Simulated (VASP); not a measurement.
# HgGeSb2 (P-4m2) in VASP: a series of runs

The runs below take HgGeSb2 through single point, relaxation of cell and atoms, with PBE.

Everything below comes from runs of VASP 6.6.1. Logs are shortened: lines on timing, memory, paths and dates and some standing lists are left out, and cuts for length are marked.

## (1) Starting point

The structure is tetragonal, space group P-4m2 (No. 115). Conventional cell: a = 4.538 Å, b = 4.538 Å, c = 6.479 Å, α = 90.00°, β = 90.00°, γ = 90.00°. Hg (site symmetry -4m2) has 4 Sb at 2.83 Å as nearest neighbours. Around Ge (site symmetry -4m2) lie 4 Sb at 2.75 Å. Sb (site symmetry 2mm) has 2 Ge at 2.75 Å and 2 Hg at 2.83 Å as nearest neighbours.

The cell was built by a generator and needn't be a form met in nature.

## (2) Single point, PBE

INCAR

```
ALGO = Normal
EDIFF = 1E-6
ENCUT = 520
GGA = PE
ISIF = 2
ISMEAR = 0
LASPH = T
LCHARG = F
LREAL = F
LWAVE = F
NBANDS = 26
NELM = 100
PREC = Accurate
SIGMA = 0.1
```

KPOINTS

```
k-points
0
Gamma
  4 4 4
```

POSCAR

```
HgGeSb2
1.0
    4.5384915443      0.0000000000      0.0000000000
    0.0000000000      4.5384915443      0.0000000000
    0.0000000000      0.0000000000      6.4787799305
Hg Ge Sb
1 1 2
Direct
    0.0000000000      0.0000000000      0.0000000000
    0.5000000000      0.5000000000      0.5000000000
    0.0000000000      0.5000000000      0.2603684123
    0.5000000000      0.0000000000      0.7396315877
```

Potentials or basis: VASP PAW PBE potentials, release 64 (Hg, Ge_d, Sb).

The run is started by

```bash
> cat potpaw_PBE.64/Hg/POTCAR potpaw_PBE.64/Ge_d/POTCAR potpaw_PBE.64/Sb/POTCAR > POTCAR
> mpirun -np 1 vasp_std > vasp.out
```

OUTCAR:

```text
EDIFF = 1E-6
   ENCUT = 520
   GGA = PE
   ISIF = 2
   ISMEAR = 0
   LASPH = T
   LREAL = F
   NELM = 100
   PREC = Accurate

 ion  position               nearest neighbor table
   1  0.000  0.000  0.000-   3 2.83   4 2.83   3 2.83   4 2.83
   2  0.500  0.500  0.500-   3 2.75   4 2.75   4 2.75   3 2.75
   3  0.000  0.500  0.260-   2 2.75   2 2.75   1 2.83   1 2.83
   4  0.500  0.000  0.740-   2 2.75   2 2.75   1 2.83   1 2.83

  LATTYP: Found a simple tetragonal cell.
 ALAT       =     4.5384915443
 C/A-ratio  =     1.4275183433

  Lattice vectors:

 A1 = (   4.5384915443,   0.0000000000,   0.0000000000)
 A2 = (   0.0000000000,   4.5384915443,   0.0000000000)
 A3 = (   0.0000000000,   0.0000000000,   6.4787799305)

Analysis of symmetry for initial positions (statically):
=====================================================================
 Subroutine PRICEL returns:
 Original cell was already a primitive cell.

 Routine SETGRP: Setting up the symmetry group for a
 simple tetragonal supercell.

 Subroutine GETGRP returns: Found  8 space group operations
 (whereof  8 operations were pure point group operations)
 out of a pool of 16 trial point group operations.

The static configuration has the point symmetry D_2d.

Analysis of symmetry for dynamics (positions and initial velocities):
=====================================================================
 Subroutine PRICEL returns:
 Original cell was already a primitive cell.

 Routine SETGRP: Setting up the symmetry group for a
 simple tetragonal supercell.

 Subroutine GETGRP returns: Found  8 space group operations
 (whereof  8 operations were pure point group operations)
 out of a pool of 16 trial point group operations.

The dynamic configuration has the point symmetry D_2d.

 Subroutine INISYM returns: Found  8 space group operations
 (whereof  8 operations are pure point group operations),
 and found     1 'primitive' translations

----------------------------------------------------------------------------------------

                                     Primitive cell

  volume of cell :     133.4493

  direct lattice vectors                    reciprocal lattice vectors
     4.538491544  0.000000000  0.000000000     0.220337526  0.000000000  0.000000000
     0.000000000  4.538491544  0.000000000     0.000000000  0.220337526  0.000000000
[... 82 lines left out ...]
   EDIFF  = 0.1E-05   stopping-criterion for ELM
   LREAL  =      F    real-space projection
   EDIFFG = 0.1E-04   stopping-criterion for IOM
   NSW    =      0    number of steps for IOM
   IBRION =     -1    ionic relax: 0-MD 1-quasi-New 2-CG
   NFREE  =      0    steps in history (QN), initial steepest desc. (CG)
   ISIF   =      2    stress and relaxation
   ISYM   =      2    0-nonsym 1-usesym 2-fastsym
   POTIM  = 0.5000    time-step for ionic-motion
   TEBEG  =    0.0;   TEEND  =   0.0 temperature during run
   PSTRESS=    0.0 pullay stress
   NELECT =      36.0000    total number of electrons
   NUPDOWN=      -1.0000    fix difference up-down
   EMIN   =  10.00;   EMAX   =-10.00  energy-range for DOS
   EFERMI =   0.00;   METHOD = LEGACY
   ISMEAR =     0;   SIGMA  =   0.10  broadening in eV -4-tet -1-fermi 0-gaus
   EFERMI_NEDOS =   21; number of points for ismear=-14 and -15
   IALGO  =     38    algorithm
   IMIX   =      4    mixing-type and parameters
     AMIX     =   0.40;   BMIX     =  1.00
     AMIX_MAG =   1.60;   BMIX_MAG =  1.00
  volume/ion in A,a.u.               =      33.36       225.14
  Fermi-wavevector in a.u.,A,eV,Ry     =   1.057800  1.998952 15.224115  1.118941
  Thomas-Fermi vector in A             =   2.193086
   LORBIT       =      0    0 simple, 1 ext, 2 COOP (PROOUT), +10 PAW based schemes
   GGA     = PE    functional components
   LHFCALC =     F    Hartree Fock is set to
   AEXX    =    0.0000 exact exchange contribution
   IVDW    =     0    specifies the selected vdW correction
   LEPSILON=     F    determine dielectric tensor
   LRPA    =     F    only Hartree local field effects (RPA)
 non-spin polarized calculation
 Gauss-broadening in eV      SIGMA  =   0.10
  energy-cutoff  :      520.00
  volume of cell :      133.45
 maximum number of plane-waves:      3640
 NGX is ok and might be reduce to    36
   NGX = 17   NGY = 17   NGZ = 25

 number of electron      35.9999981 magnetization

 Free energy of the ion-electron system (eV)
  ---------------------------------------------------
  ext. energy  EPLUGINS =         0.00000000
  ---------------------------------------------------
  free energy    TOTEN  =       -12.45492348 eV

  energy without entropy =      -12.44019848  energy(sigma->0) =      -12.44756098

 E-fermi :   3.5470     XC(G=0):  -8.6755

 val. band max:        3.5328517294   @ k =   0.5000   0.0000   0.5000
 cond. band min:       3.6591439839   @ k =   0.5000   0.0000   0.2500
 fundamental gap:      0.1262922545
 Fermi energy:         3.5470252828

 k-point     1 :       0.0000    0.0000    0.0000
  band No.  band energies     occupation
      1     -21.2163      2.00000
      2     -21.2163      2.00000
      3     -21.2128      2.00000
      4     -21.2090      2.00000
      5     -21.1981      2.00000
      6      -7.7191      2.00000
[... 511 lines left out ...]
     25       8.3774      0.00000
     26       9.0203      0.00000

------------------------ aborting loop because EDIFF is reached ----------------------------------------

  FORCE on cell =-STRESS in cart. coord.  units (eV):
  Direction    XX          YY          ZZ          XY          YZ          ZX
  --------------------------------------------------------------------------------------
  -------------------------------------------------------------------------------------
  Total       -0.1701460     -0.1701460     -0.0715223      0.0000000      0.0000000      0.0000000
  in kB       -2.0427537     -2.0427537     -0.8586882      0.0000000      0.0000000      0.0000000
  external PRESSURE =      -1.6480652 kB  Pullay stress =       0.0000000 kB

 VOLUME and BASIS-vectors are now :
 -----------------------------------------------------------------------------
  energy-cutoff  :      520.00
  volume of cell :      133.45
      direct lattice vectors                 reciprocal lattice vectors
     4.538491544  0.000000000  0.000000000     0.220337526  0.000000000  0.000000000
     0.000000000  4.538491544  0.000000000     0.000000000  0.220337526  0.000000000
     0.000000000  0.000000000  6.478779931     0.000000000  0.000000000  0.154350049

 POSITION                                       TOTAL-FORCE (eV/Angst)
 -----------------------------------------------------------------------------------
      0.00000      0.00000      0.00000        -0.000000      0.000000      0.000000
      2.26925      2.26925      3.23939         0.000000     -0.000000      0.000000
      0.00000      2.26925      1.68687         0.000000     -0.000000      0.001024
      2.26925      0.00000      4.79191         0.000000     -0.000000     -0.001024
 -----------------------------------------------------------------------------------
    total drift:                                0.000000      0.000000      0.000000

  FREE ENERGIE OF THE ION-ELECTRON SYSTEM (eV)
  ---------------------------------------------------
  free  energy   TOTEN  =       -12.4549234840 eV

  energy  without entropy=      -12.4401984822  energy(sigma->0) =      -12.44756098
```

OSZICAR:

```text
N       E                     dE             d eps       ncg     rms          rms(c)
DAV:   1     0.277474643511E+03    0.27747E+03   -0.15831E+04  1100   0.192E+03
DAV:   2     0.204173459396E+02   -0.25706E+03   -0.24767E+03   962   0.529E+02
DAV:   3    -0.114625784417E+02   -0.31880E+02   -0.31505E+02  1148   0.124E+02
DAV:   4    -0.127099584773E+02   -0.12474E+01   -0.12450E+01  1064   0.259E+01
DAV:   5    -0.127386223305E+02   -0.28664E-01   -0.28659E-01  1100   0.435E+00    0.545E+00
DAV:   6    -0.124619448855E+02    0.27668E+00   -0.74607E-01  1042   0.809E+00    0.461E+00
DAV:   7    -0.124571174223E+02    0.48275E-02   -0.14602E-01   994   0.220E+00    0.245E+00
DAV:   8    -0.124543751781E+02    0.27422E-02   -0.18646E-02  1030   0.128E+00    0.304E-01
DAV:   9    -0.124545838208E+02   -0.20864E-03   -0.33148E-03  1110   0.628E-01    0.766E-02
DAV:  10    -0.124548579129E+02   -0.27409E-03   -0.62697E-04   978   0.168E-01    0.306E-02
DAV:  11    -0.124549056678E+02   -0.47755E-04   -0.87470E-05  1118   0.659E-02    0.110E-02
DAV:  12    -0.124549214186E+02   -0.15751E-04   -0.24889E-05   978   0.292E-02    0.689E-03
DAV:  13    -0.124549232248E+02   -0.18061E-05   -0.23196E-06   990   0.123E-02    0.323E-03
DAV:  14    -0.124549234840E+02   -0.25920E-06   -0.82948E-07   690   0.737E-03
   1 F= -.12454923E+02 E0= -.12447561E+02  d E =-.147250E-01
```

Run time: 36 s. Hardware: 1 thread of AMD EPYC 9R14 (Zen 4), shared host; peak memory 0.24 GiB.

Results:

- Free energy: -12.4549 eV
- Pressure: -0.2 GPa
- Band gap on the k mesh: none (metal or under the smearing width)

Stress tensor (GPa, compression positive):
```
-0.20  0.00  0.00
 0.00 -0.20  0.00
 0.00  0.00 -0.09
```

Spin-orbit coupling is left out, which matters for the levels of Hg, Sb.

## (3) Relaxation of cell and atoms, PBE

This run uses another cell than the first one, of 29.64 Å³/atom, 0.888 times its volume.

INCAR

```
PREC     = Accurate       # precision mode
ENCUT    = 600            # plane-wave cutoff, eV
EDIFF    = 1E-6           # SCF threshold, eV
ISMEAR   = 0              # smearing method
SIGMA    = 0.1            # smearing width, eV
LREAL    = F              # projectors in reciprocal space
LASPH    = T              # aspherical terms in the spheres
NELM     = 80             # most SCF steps
ALGO     = Normal         # electronic algorithm
ISIF     = 3              # what is computed and relaxed
LWAVE    = F              # write WAVECAR
LCHARG   = F              # write CHGCAR
GGA      = PE             # functional
IBRION   = 2              # ionic algorithm
NSW      = 100            # ionic steps
EDIFFG   = -0.05          # ionic threshold
```

KPOINTS

```
Automatic mesh
0
Gamma
  4 4 4
```

POSCAR

```
HgGeSb2
1.0
    4.3764200000      0.0000000000      0.0000000000
    0.0000000000      4.3764200000      0.0000000000
    0.0000000000      0.0000000000      6.1891900000
Hg Ge Sb
1 1 2
Direct
    0.0000000000      0.0000000000      0.0000000000
    0.5000000000      0.5000000000      0.5000000000
    0.0000000000      0.5000000000      0.2500000000
    0.5000000000      0.0000000000      0.7500000000
```

Potentials or basis: VASP PAW PBE potentials, release 64 (Hg, Ge_d, Sb).

The run is started by

```bash
> cat potpaw_PBE.64/Hg/POTCAR potpaw_PBE.64/Ge_d/POTCAR potpaw_PBE.64/Sb/POTCAR > POTCAR
> mpirun -np 1 vasp_std > vasp.out
```

OUTCAR:

```text
PREC = Accurate
   ENCUT = 600
   EDIFF = 1E-6
   ISMEAR = 0
   LREAL = F
   LASPH = T
   NELM = 80
   ISIF = 3
   GGA = PE
   IBRION = 2
   NSW = 100
   EDIFFG = -0.05

 ion  position               nearest neighbor table
   1  0.000  0.000  0.000-   3 2.68   4 2.68   3 2.68   4 2.68
   2  0.500  0.500  0.500-   3 2.68   4 2.68   4 2.68   3 2.68
   3  0.000  0.500  0.250-   1 2.68   2 2.68   1 2.68   2 2.68
   4  0.500  0.000  0.750-   1 2.68   2 2.68   2 2.68   1 2.68

  LATTYP: Found a simple tetragonal cell.
 ALAT       =     4.3764200000
 C/A-ratio  =     1.4142129869

  Lattice vectors:

 A1 = (   4.3764200000,   0.0000000000,   0.0000000000)
 A2 = (   0.0000000000,   4.3764200000,   0.0000000000)
 A3 = (   0.0000000000,   0.0000000000,   6.1891900000)

Analysis of symmetry for initial positions (statically):
=====================================================================
 Subroutine PRICEL returns:
 Original cell was already a primitive cell.

 Routine SETGRP: Setting up the symmetry group for a
 simple tetragonal supercell.

 Subroutine GETGRP returns: Found  8 space group operations
[... 151 lines left out ...]
 NGX is ok and might be reduce to    36
   NGX = 17   NGY = 17   NGZ = 25

--------------------------------------- Ionic step        1  -------------------------------------------

 number of electron      36.0000009 magnetization

 Free energy of the ion-electron system (eV)
  ---------------------------------------------------
  ext. energy  EPLUGINS =         0.00000000
  ---------------------------------------------------
  free energy    TOTEN  =       -12.18082825 eV

  energy without entropy =      -12.17300161  energy(sigma->0) =      -12.17691493

------------------------ aborting loop because EDIFF is reached ----------------------------------------

  FORCE on cell =-STRESS in cart. coord.  units (eV):
  Direction    XX          YY          ZZ          XY          YZ          ZX
  --------------------------------------------------------------------------------------
  -------------------------------------------------------------------------------------
  Total        4.6519122      4.6519122      4.2246148      0.0000000      0.0000000      0.0000000
  in kB       62.8738835     62.8738835     57.0986578      0.0000000      0.0000000      0.0000000
  external PRESSURE =      60.9488083 kB  Pullay stress =       0.0000000 kB
[... 253 lines left out ...]
--------------------------------------- Ionic step        8  -------------------------------------------

 number of electron      35.9999997 magnetization

 Free energy of the ion-electron system (eV)
  ---------------------------------------------------
  ext. energy  EPLUGINS =         0.00000000
  ---------------------------------------------------
  free energy    TOTEN  =       -12.45335778 eV

  energy without entropy =      -12.43877576  energy(sigma->0) =      -12.44606677

 E-fermi :   3.5682     XC(G=0):  -8.6918

 val. band max:        3.5482990308   @ k =   0.5000   0.0000   0.5000
 cond. band min:       3.6831022727   @ k =   0.5000   0.0000   0.2500
 fundamental gap:      0.1348032419
 Fermi energy:         3.5682054919

 k-point     1 :       0.0000    0.0000    0.0000
  band No.  band energies     occupation
      1     -21.1915      2.00000
      2     -21.1915      2.00000
      3     -21.1877      2.00000
      4     -21.1843      2.00000
      5     -21.1728      2.00000
      6      -7.7072      2.00000
[... 470 lines left out ...]
  FREE ENERGIE OF THE ION-ELECTRON SYSTEM (eV)
  ---------------------------------------------------
  free  energy   TOTEN  =       -12.4533577779 eV

  energy  without entropy=      -12.4387757553  energy(sigma->0) =      -12.44606677

 reached required accuracy - stopping structural energy minimisation
```

OSZICAR:

```text
N       E                     dE             d eps       ncg     rms          rms(c)
DAV:   1     0.303388099660E+03    0.30339E+03   -0.18040E+04   926   0.261E+03
DAV:   2     0.209456137455E+02   -0.28244E+03   -0.27705E+03   846   0.652E+02
DAV:   3    -0.113281418044E+02   -0.32274E+02   -0.31885E+02   942   0.145E+02
[... 69 lines left out ...]
DAV:   2    -0.124543948748E+02    0.29395E-02   -0.67173E-03   930   0.113E+00    0.210E-01
DAV:   3    -0.124535442805E+02    0.85059E-03   -0.11366E-03   994   0.307E-01    0.121E-01
DAV:   4    -0.124533613655E+02    0.18291E-03   -0.30489E-04  1132   0.175E-01    0.225E-02
DAV:   5    -0.124533583928E+02    0.29727E-05   -0.55729E-05   876   0.777E-02    0.141E-02
DAV:   6    -0.124533577779E+02    0.61488E-06   -0.50820E-06   864   0.224E-02
   8 F= -.12453358E+02 E0= -.12446067E+02  d E =-.764128E-03
```

CONTCAR:

```text
HgGeSb2
   1.00000000000000
     4.5427924797398127    0.0000000000000000    0.0000000000000000
     0.0000000000000000    4.5427924797398127    0.0000000000000000
    -0.0000000000000000    0.0000000000000000    6.4421406142892286
  Hg              Ge              Sb
     1     1     2
Direct
     1.0000000000000000    0.0000000000000000    0.0000000000000000
     0.5000000000000000    0.5000000000000000    0.5000000000000000
     1.0000000000000000    0.5000000000000000    0.2601936037790749
     0.5000000000000000    0.0000000000000000    0.7398063962209253

  0.00000000E+00  0.00000000E+00  0.00000000E+00
  0.00000000E+00  0.00000000E+00  0.00000000E+00
  0.00000000E+00  0.00000000E+00  0.00000000E+00
  0.00000000E+00  0.00000000E+00  0.00000000E+00
```

It took 2.7 min on 1 thread of AMD EPYC 9R14 (Zen 4), shared host; peak memory 0.25 GiB.

Results:

| Quantity | Value |
| --- | --- |
| Free energy | -12.4534 eV |
| Relaxed volume | 33.24 Å³/atom |
| Relaxed cell | a = 4.543 Å, b = 4.543 Å, c = 6.442 Å, α = 90.00°, β = 90.00°, γ = 90.00° |
| Space group after relaxing (to 0.05 Å) | P-4m2 (No. 115) |
| Energy gained by relaxing | 68.1 meV/atom |
| Ionic steps | 8 |
| Pressure after relaxing | 0.0 GPa |
| Largest force after relaxing | 0.005 eV/Å |
| Band gap on the k mesh | none (metal or under the smearing width) |

Forces in eV/Å, atoms in the order of the input:
```
Hg   0.000  0.000  0.000
Ge   0.000  0.000  0.000
Sb   0.000  0.000 -0.005
Sb   0.000  0.000  0.005
```

Stress tensor (GPa, compression positive):
```
-0.11  0.00  0.00
 0.00 -0.11  0.00
 0.00  0.00  0.14
```

The path:
| step | energy change (eV) | largest force (eV/Å) | pressure (GPa) | volume (Å³) |
| --- | --- | --- | --- | --- |
| 1 | 0.0000 | 0.6421 | 6.09 | 118.54 |
| 2 | -0.2305 | 0.2423 | -1.63 | 138.95 |
| 3 | -0.2594 | 0.3023 | -0.10 | 133.05 |
| 4 | -0.2594 | 0.2986 | -0.18 | 133.36 |
| 5 | -0.2667 | 0.1918 | -0.10 | 133.09 |
| 6 | -0.2717 | 0.0115 | 0.07 | 132.64 |
| 7 | -0.2718 | 0.0003 | 0.07 | 132.61 |
| 8 | -0.2725 | 0.0054 | -0.02 | 132.95 |

Final structure:
```cif
data_structure
_symmetry_space_group_name_H-M 'P 1'
_symmetry_Int_Tables_number 1
_cell_length_a 4.5428
_cell_length_b 4.5428
_cell_length_c 6.4421
_cell_angle_alpha 90.000
_cell_angle_beta 90.000
_cell_angle_gamma 90.000
_cell_volume 132.95
loop_
_atom_site_label
_atom_site_type_symbol
_atom_site_fract_x
_atom_site_fract_y
_atom_site_fract_z
_atom_site_occupancy
Hg1 Hg 0.00000 0.00000 0.00000 1
Ge1 Ge 0.50000 0.50000 0.50000 1
Sb1 Sb 0.00000 0.50000 0.26019 1
Sb2 Sb 0.50000 0.00000 0.73981 1
```

Caveat: the relaxation stopped at a loose force limit of 0.05 eV/Å, so its end isn't a converged minimum. Spin-orbit coupling is left out, which matters for the levels of Hg, Sb.
